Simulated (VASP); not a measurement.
VASP runs on BaTiO₃ (space group Pm-3m) share one base input (PBE GGA, plane waves, VASP's PBE PAW potentials (set 64)) and change the settings named in each case.

KPOINTS:
```
Automatic mesh
0
Gamma
4 4 4
0 0 0
```

### INCAR
```
SYSTEM = BaTiO3
PREC = Accurate; ENCUT = 400; LREAL = .FALSE.
LASPH = .TRUE.
EDIFF = 1E-6; NELM = 100; ALGO = Normal
LMAXMIX = 4
ISMEAR = 0; SIGMA = 0.01
GGA = PE
ISIF = 2
LWAVE = .FALSE.; LCHARG = .FALSE.
```

**POSCAR**
```
BaTiO3
8.1387960
  0.5000000000   0.0000000000   0.0000000000
  0.0000000000   0.5000000000   0.0000000000
  0.0000000000   0.0000000000   0.5000000000
Ba Ti O
1 1 3
Cart
  0.2500000000   0.2500000000   0.2500000000
  0.0000000000   0.0000000000   0.0000000000
  0.2500000000   0.0000000000   0.0000000000
  0.0000000000   0.2500000000   0.0000000000
  0.0000000000   0.0000000000   0.2500000000
```

POTCAR, in this order: Ba_sv Ti_sv O (PBE.64 set). Program: vasp_std.

Problem. The input is changed, and against the base run the pressure increases by 3.37 GPa; the band gap increases by 0.58 eV. What was changed between the two runs?
A. LDAU = .TRUE., LDAUJ = 0 0 0, LDAUL = -1 2 -1, LDAUTYPE = 2, LDAUU = 0 5.0 0
B. GGA_COMPAT = .FALSE., LNONCOLLINEAR = .TRUE., LSORBIT = .TRUE., MAGMOM = 0.0 0.0 0.0 0.0 0.0 0.0 0.0 0.0 0.0 0.0 0.0 0.0 0.0 0.0 0.0, program vasp_ncl
C. KPOINTS 7×7×7 Γ-centred mesh
D. GGA = PS

Solution. A, LDAU = .TRUE., LDAUJ = 0 0 0, LDAUL = -1 2 -1, LDAUTYPE = 2, LDAUU = 0 5.0 0

At this cut-off the stress carries a Pulay error, which pulls relaxed volumes low. Unless said otherwise, spin-orbit coupling is left out, though it shifts the bands of the heavy elements here.

The structure comes from a computed database's BaTiO3 entry; how it stands against other phases isn't given here. The cell was not relaxed at this level.
